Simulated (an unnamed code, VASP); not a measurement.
# CrI2 (CdI2 prototype): VASP beside the unnamed code

One calculation is typed for both programs; each brings its own data sets. How far apart do they land? The cell is invented: As first built, before any earlier steps moved the atoms or strained the cell (in the runner's words): CdI2 prototype, lattice guessed from radii. It may not be a known or stable phase. The cell is taken from a series of runs on this material, whose earlier steps may have relaxed, scaled, displaced or heated it; both programs get it as it stands.

Main program and level: unnamed code; plane waves, with VASP 6.6.1 beside it; HSE06.

## (1) The structure

The structure is monoclinic, space group C2/m (No. 12). The conventional cell has a = 6.920 Å, b = 4.218 Å, c = 6.633 Å, α = 90.00°, β = 91.68°, γ = 90.00°. Nearest to Cr lie 6 I at 2.75 to 2.95 Å. Nearest to I lie 3 Cr at 2.75 to 2.95 Å. As first built, before any earlier steps moved the atoms or strained the cell (in the runner's words): CdI2 prototype, lattice guessed from radii. Farther neighbours and most contacts between anions are not listed.

## (2) the unnamed code: single point, HSE06

The unnamed code runs on its default PAW (the set named soft_2) files.

A single point takes one fixed geometry, so differences don't come from the geometry; what else differs is listed under the comparison.

input.yaml

```yaml
crystal:
  lattice:
    - [4.050920958, -0.096700841, 0.050933383]
    - [-0.167589208, 7.209856341, 0.050933383]
    - [-1.857625668, -3.508056338, 6.58134481]
  atoms:
    - { symbol: Cr, position: [0.0, 0.0, 0.0], spin: 3.0 }
    - { symbol: Cr, position: [0.5, 0.5, 0.0], spin: 3.0 }
    - { symbol: I, position: [0.135866631, 0.461054022, 0.247295435] }
    - { symbol: I, position: [0.635866631, 0.961054022, 0.247295435] }
    - { symbol: I, position: [0.864133369, 0.538945978, 0.752704565] }
    - { symbol: I, position: [0.364133369, 0.038945978, 0.752704565] }
magnetization:
  spin_polarized: true
kpoints:
  mp_grid: { grid: [5, 3, 3] }
hamiltonian:
  xc: hse06
scf:
  occupations: { method: fermi_dirac, width: 0.05 }
output:
  eigenvalues: true
```

Run with:

```console
> dft run input.yaml --threads 4 --pin off --max-ram 8192MiB --backend cpu --events-out ev --progress --plain --runs-dir out
```

Numbers of over 12 decimals in the logs are rounded to 6 here.

Log:

```text
Engine: dft, aarch64-unknown-linux-gnu
Pseudopotentials: kind: paw
Pseudopotential: Cr, paw, valence charge 14, recommended cutoff 420 eV (normal), Cr.paw
Pseudopotential: I, paw, valence charge 17, recommended cutoff 420 eV (normal), I.paw
Functional definition: HSE06
  parameter a = 0.25
  parameter omega = 0.11/bohr
  exchange = pbe_x - a*pbe_x_sr(omega) + a*exact_x_sr(omega)
  correlation = pbe_c
Crystal: 6 atoms, lattice volume = 193.557 Å³
Basis set: ecut = 420 eV, 3779 PW (Γ)
Bands: 62, of which v1, the nominal top of the filled ones, is band 48 counted from 1 (47 counted from 0)
Symmetry: 4 space group operations
Space group: C2/m (ITA 12), of the structure as read, at distance tolerance 5.8e-5 Å
Magnetic group: BNS 12.58 (UNI 65), of the structure as read, at distance tolerance 5.8e-5 Å
k-points: 23 of 45
Non-local potential: Cr, projectors of the file, l = 0: 3, l = 1: 2, l = 2: 3, l = 3: 1
Non-local potential: I, projectors of the file, l = 0: 2, l = 1: 2, l = 2: 2, l = 3: 2
PAW form: soft (Blöchl's): semilocal exchange-correlation on the pseudo side does not see the compensation charge
PAW frozen core: Cr, regenerated for the run's functional, and the local potential with it (the file was generated under x = pbe(κ = 0.804, μ = 0.219515), c = pbe(β = 0.066725))
PAW frozen core: I, regenerated for the run's functional, and the local potential with it (the file was generated under x = pbe(κ = 0.804, μ = 0.219515), c = pbe(β = 0.066725))
PAW one-centre angular grid: Cr, 590 points (default); XC on 64 Gauss nodes
PAW one-centre angular grid: I, 590 points (default); XC on 96 Gauss nodes
Initial density: superposition of atomic densities (chi_scale 0.1, normalization cell, long waves kept (reshape's long-wave potential 0.09 eV rms))
Starting moments: Σ|m| = 6 μB on 2 of 6 sites
Initial wavefunctions: pseudopotential atomic-orbital guess
Functional: x = pbe(κ = 0.804, μ = 0.219515), c = pbe(β = 0.066725), warm-up for x = pbe(κ = 0.804, μ = 0.219515) + 0.25 (exact − pbe) at short range (hse, ω = 0.207870 Å⁻¹), c = pbe(β = 0.066725); HSE06 as pw.x's `hse` composes it (authors' and Libxc's form: `xc: wpbeh`)
iter 1 solved again at ethr=1.15e-2 eV; its pass at ethr=1.00e-1 eV (dr2=1.11e1 eV) is discarded
SCF iter   1: F=—  HF=-36809.315975 eV  |F-HF|=—  |Δ(HF+E_count)|=         —  Δρ=4.21e-2 (↑4.21e-2 ↓1.92e-2)  dr2=1.10e1  dr2_m=9.49e-1  M=7.946 μB ∫|m|=8.090 μB  β_m=1.00  ethr=1.15e-2  ⟨swp⟩=5.0  Hψ=14035  notcnv=0
preconditioner: auto → Kerker (q_TF=auto, 2.427 Å⁻¹)  [metal: Δε(μ)=0.013 eV  Ē_g=8.143 eV  σ=0.050 eV  W_gap=0.06  n_scr=44 (ndim 8)  ℏωp=16.9 eV  f_vac=0.059  D(μ)=4.54/eV (n_scr^D=32)]
spin=Collinear: Kerker preconditioning applied to the charge; magnetization (m = ρ↑ − ρ↓) channel mixes plain (no charge-response kernel on spin).
SCF iter   2: F=—  HF=-36808.761165 eV  |F-HF|=—  |Δ(HF+E_count)|=   5.55e-1  Δρ=1.38e-2 (↑1.38e-2 ↓1.01e-2)  dr2=3.08e0  dr2_m=3.18e-2  M=8.000 μB ∫|m|=8.282 μB  β_m=1.00  ethr=1.14e-2  ⟨swp⟩=2.9  Hψ=6043  notcnv=0  defer=3
SCF iter   3: F=—  HF=-36808.668812 eV  |F-HF|=—  |Δ(HF+E_count)|=   9.24e-2  Δρ=8.44e-3 (↑8.44e-3 ↓6.31e-3)  dr2=1.21e0  dr2_m=5.75e-3  M=8.000 μB ∫|m|=8.336 μB  β_m=1.00  ethr=3.21e-3  ⟨swp⟩=4.1  Hψ=6249  notcnv=0  defer=13
SCF iter   4: F=—  HF=-36808.600775 eV  |F-HF|=—  |Δ(HF+E_count)|=   6.80e-2  Δρ=3.48e-3 (↑3.48e-3 ↓2.92e-3)  dr2=1.43e-1  dr2_m=3.24e-3  M=8.000 μB ∫|m|=8.372 μB  β_m=1.00  ethr=1.26e-3  ⟨swp⟩=5.0  Hψ=7218  notcnv=0  defer=14
SCF iter   5: F=—  HF=-36808.626636 eV  |F-HF|=—  |Δ(HF+E_count)|=   2.59e-2  Δρ=1.65e-3 (↑1.61e-3 ↓1.65e-3)  dr2=6.43e-2  dr2_m=3.65e-4  M=8.000 μB ∫|m|=8.396 μB  β_m=1.00  ethr=1.49e-4  ⟨swp⟩=4.0  Hψ=6158  notcnv=0  defer=10
SCF iter   6: F=—  HF=-36808.651063 eV  |F-HF|=—  |Δ(HF+E_count)|=   2.44e-2  Δρ=1.94e-3 (↑1.94e-3 ↓1.03e-3)  dr2=1.33e-2  dr2_m=8.84e-4  M=8.000 μB ∫|m|=8.414 μB  β_m=1.00  ethr=6.70e-5  ⟨swp⟩=5.1  Hψ=7279  notcnv=0  defer=26
SCF iter   7: F=—  HF=-36808.667484 eV  |F-HF|=—  |Δ(HF+E_count)|=   1.64e-2  Δρ=7.56e-4 (↑7.56e-4 ↓4.99e-4)  dr2=5.14e-3  dr2_m=7.99e-5  M=8.000 μB ∫|m|=8.418 μB  β_m=1.00  ethr=1.39e-5  ⟨swp⟩=3.2  Hψ=7261  notcnv=0  defer=6
SCF iter   8: F=—  HF=-36808.677490 eV  |F-HF|=—  |Δ(HF+E_count)|=   1.00e-2  Δρ=4.98e-4 (↑4.98e-4 ↓3.19e-4)  dr2=1.24e-3  dr2_m=2.63e-5  M=8.000 μB ∫|m|=8.415 μB  β_m=0.30  ethr=5.36e-6  ⟨swp⟩=3.0  Hψ=5254  notcnv=0  defer=4
Mixer restart at iter 8: flushing history
spin-set hold released at iteration 8 (site moments contracting): the magnetisation degrees of freedom join the quasi-Newton model from the next iteration; the mixer history was flushed
[...]
SCF 2 stopped early in 7 iterations: F = -36827.859760 eV  dr2 = 8.43e-6
  greatest PAW one-centre occupation: 1.001 electrons in one spin orbital (limit 2), on the Cr atom at site 1 (counted from 0), in its partial waves of l = 1
hybrid outer 1: dexx = +4.694e-1 eV, tail = 1.27e-3 eV
Exchange kernel: α = 0.2500, screened, ω = 0.2079 Å⁻¹, Wigner–Seitz truncation, v(0) = 1046.0999 eV·Å³, q-mesh 5×3×3, nearest image of the exchange supercell L = 20.26 Å, pair-density grid 18×30×32, without the augmentation charges, whose exchange is taken in its separable form by FFT convolution over the k-point mesh (sized by the pseudopotential files, 27×45×45 at the most), smooth part of the exact exchange by density-matrix convolution
Frozen-core exchange: fock
[...]
preconditioner: auto → none  [insulator: Δε(μ)=1.481 eV  Ē_g=10.609 eV  σ=0.050 eV  W_gap=1.00  n_scr=44 (ndim 8)  ℏωp=16.9 eV  f_vac=0.084  D(μ)=0.00/eV (n_scr^D=0)]
[...]
SCF iter   3: F=—  HF=-36827.858228 eV  |F-HF|=—  |Δ(HF+E_count)|=   7.27e-6  Δρ=4.98e-5 (↑4.98e-5 ↓9.17e-6)  dr2=3.84e-6  dr2_m=1.37e-6  M=8.000 μB ∫|m|=8.402 μB  β_m=0.82  ethr=6.75e-9  ⟨swp⟩=4.1  Hψ=6370  notcnv=0  defer=15
SCF iter   4: F=—  HF=-36827.858235 eV  |F-HF|=—  |Δ(HF+E_count)|=   6.57e-6  Δρ=3.66e-5 (↑3.66e-5 ↓1.58e-5)  dr2=1.27e-5  dr2_m=5.05e-7  M=8.000 μB ∫|m|=8.403 μB  β_m=0.73  ethr=2.10e-9  ⟨swp⟩=4.7  Hψ=8599  notcnv=0  defer=15
SCF iter   5: F=—  HF=-36827.858235 eV  |F-HF|=—  |Δ(HF+E_count)|=   8.95e-9  Δρ=2.93e-5 (↑2.93e-5 ↓7.79e-6)  dr2=2.71e-6  dr2_m=3.45e-7  M=8.000 μB ∫|m|=8.403 μB  β_m=0.36  ethr=2.10e-9  ⟨swp⟩=4.6  Hψ=8061  notcnv=0  defer=13
iter 6 solved again at ethr=1.32e-10 eV; its pass at ethr=1.91e-9 eV (dr2=1.27e-7 eV) is discarded
SCF iter   6: F=—  HF=-36827.858236 eV  |F-HF|=—  |Δ(HF+E_count)|=   1.76e-6  Δρ=1.50e-5 (↑1.50e-5 ↓2.95e-6)  dr2=6.25e-7  dr2_m=1.27e-7  M=8.000 μB ∫|m|=8.403 μB  β_m=0.45  ethr=1.32e-10  ⟨swp⟩=4.1  Hψ=12150  notcnv=0  defer=45
SCF iter   7: F=—  HF=-36827.858239 eV  |F-HF|=—  |Δ(HF+E_count)|=   2.63e-6  Δρ=7.88e-6 (↑7.88e-6 ↓2.18e-6)  dr2=1.90e-7  dr2_m=3.46e-8  M=8.000 μB ∫|m|=8.403 μB  β_m=0.73  ethr=1.31e-10  ⟨swp⟩=5.4  Hψ=8415  notcnv=0  defer=14
SCF iter   8: F=-36827.858240 eV  HF=-36827.858240 eV  |F-HF|=3.13e-10  |Δ(HF+E_count)|=   1.01e-6  Δρ=4.04e-6 (↑4.04e-6 ↓1.31e-6)  dr2=2.50e-8  dr2_m=9.35e-9  M=8.000 μB ∫|m|=8.403 μB  ethr=3.89e-11  ⟨swp⟩=5.5  Hψ=10036  notcnv=0  defer=11
SCF 3 converged in 8 iterations: F = -36827.858240 eV  dr2 = 2.50e-8
hybrid outer 2: dexx = +1.986e-4 eV, tail = 4.60e-6 eV, Δε = 1.38e-2 eV (about 2.58e-3 eV left of the loop's levels)
Exchange kernel: α = 0.2500, screened, ω = 0.2079 Å⁻¹, Wigner–Seitz truncation, v(0) = 1046.0999 eV·Å³, q-mesh 5×3×3, nearest image of the exchange supercell L = 20.26 Å, pair-density grid 18×30×32, without the augmentation charges, whose exchange is taken in its separable form by FFT convolution over the k-point mesh (sized by the pseudopotential files, 27×45×45 at the most), smooth part of the exact exchange by density-matrix convolution
Frozen-core exchange: fock
SCF iter   1: F=—  HF=-36827.858242 eV  |F-HF|=—  |Δ(HF+E_count)|=         —  Δρ=1.01e-5 (↑1.01e-5 ↓1.42e-6)  dr2=1.45e-7  dr2_m=4.95e-8  M=8.000 μB ∫|m|=8.403 μB  β_m=0.30  ethr=8.54e-9  ⟨swp⟩=8.2  Hψ=6658  notcnv=0
SCF iter   2: F=—  HF=-36827.858242 eV  |F-HF|=—  |Δ(HF+E_count)|=   1.16e-7  Δρ=9.35e-6 (↑9.35e-6 ↓1.40e-6)  dr2=6.75e-8  dr2_m=4.52e-8  M=8.000 μB ∫|m|=8.403 μB  β_m=0.65  ethr=1.09e-10  ⟨swp⟩=4.3  Hψ=5948  notcnv=0  defer=27
SCF iter   3: F=-36827.858242 eV  HF=-36827.858242 eV  |F-HF|=4.00e-10  |Δ(HF+E_count)|=   5.52e-8  Δρ=4.07e-6 (↑4.07e-6 ↓1.26e-6)  dr2=1.32e-8  dr2_m=1.07e-8  M=8.000 μB ∫|m|=8.402 μB  ethr=5.47e-11  ⟨swp⟩=4.8  Hψ=6562  notcnv=0  defer=20
SCF 4 converged in 3 iterations: F = -36827.858242 eV  dr2 = 1.32e-8
hybrid outer 3: dexx = +3.572e-7 eV, tail = 2.30e-7 eV, Δε = 7.90e-4 eV (about 8.54e-4 eV left of the loop's levels)
this state was not tested for a lower state beside it, because the functional holds exact exchange (a hybrid, or Hartree-Fock), whose exchange loop this test does not read (fock_operator); the stability check (scf.self_checks: high) cannot read this state: a pseudopotential is PAW: the check reads norm-conserving sets alone
hybrid SCF converged: 3 outer / 18 inner (+18 warm-up), last move |dexx| = 3.57e-7 eV, tail = 2.30e-7 eV
Magnetization: 8.0000 μB (52.0000 up, 44.0000 down)
Absolute magnetization: 8.4046 μB (∫|ρ↑−ρ↓|, with the PAW one-centre terms)
Spin contamination: 0.0960 ħ² per cell (⟨S²⟩ above its minimum at these occupations)
Per-site moments (μB) at R_I (Å): [(3.707843, 1.132566), (3.707843, 1.132566), (-0.026401, 1.132566), (-0.026401, 1.132566), (-0.026401, 1.132566), (-0.026401, 1.132566)]
Free energy (F): -36827.858242 eV
Frozen-core exchange: fock
Harris-Foulkes:  -36827.858242 eV  (|F-HF|=4.00e-10)
Internal energy: -36827.858242 eV  (E = F + TS)
E sigma→0 (E₀):  -36827.858242 eV
Entropy (-TS):   -0.000000 eV (-0.000 meV/atom)
Fermi energy:    7.788574 eV
--- Per-component energies (eV) ---
  E_band       = -2271.326601
  E_kinetic    = 1437.319150
  E_local      = -12147.726399  (includes V_loc(G=0)·N_el)
  E_nonlocal   = -190.216264
  E_hartree    = 5941.956706
  E_xc         = -631.454368
  E_vxc        = -688.201621  (∫ρ·V_xc dr)
  E_exx        = -315.772935  (= α·E_x^exact, valence–valence)
  E_paw        = -21526.465182  (= ΣΔE_a)
  E_vpaw       = -1934.874483  (= ΣTr[D̂ρ^β])
  E_aug_tail   = 0.000674  (compensation charges beyond the density's cutoff)
  E_ewald      = -9393.687084
  E_core_change = -1.812539  (= ΣΔE_core)
  E_smearing   = -0.000000  (= −TS)
  E_closure    = 0.000000  (closes the sum)
  Σ components = -36827.858242   (vs F -36827.858242, Δ=7.28e-12)
--- Band table (eV; the first three rows and the last of 46) ---
  k-point 0 ↑: bands = [... 44 lower, 4.8786, 5.0278, 5.1154, 5.7238, 5.7803, 5.9436, 6.7192, 6.9213, ... 10 higher]
  k-point 1 ↑: bands = [... 44 lower, 4.5384, 4.7369, 5.1020, 5.1788, 5.6408, 5.6439, 6.6787, 7.0620, ... 10 higher]
  k-point 2 ↑: bands = [... 44 lower, 4.8781, 5.0893, 5.1851, 5.5204, 5.5694, 5.8308, 6.2881, 6.5349, ... 10 higher]
  k-point 22 ↓: bands = [... 44 lower, 10.1048, 10.5056, 11.2888, 11.2901, 11.5892, 11.7225, 11.7240, 11.8912, ... 10 higher]
```

Run time: 4.6 min. Hardware: 4 threads of Arm Neoverse V1, shared host; peak memory 5 GiB.

In the SCF lines HF is the Harris–Foulkes energy and dr2 the Hartree energy of the density residual, in eV; the loop may stop once dr2 is under the threshold and the program's other checks hold. Hψ counts applications of the Hamiltonian.

(Part 1 of 2 ends here.)

[Lines on the potential files, build, host, timing and source positions are cut from VASP's logs without a mark.]

[Logs are printed without paths, hosts, clocks, repeated set-up lines and the standing remarks that a program may print on its own settings, such as how far it seeks lower states.]

[Hosts, paths, dates, database ids (printed as entryN), source tags and the programs' standing remarks are cut or masked in the printed files.]

[VASP runs that did not converge can be left out without a line of their own.]
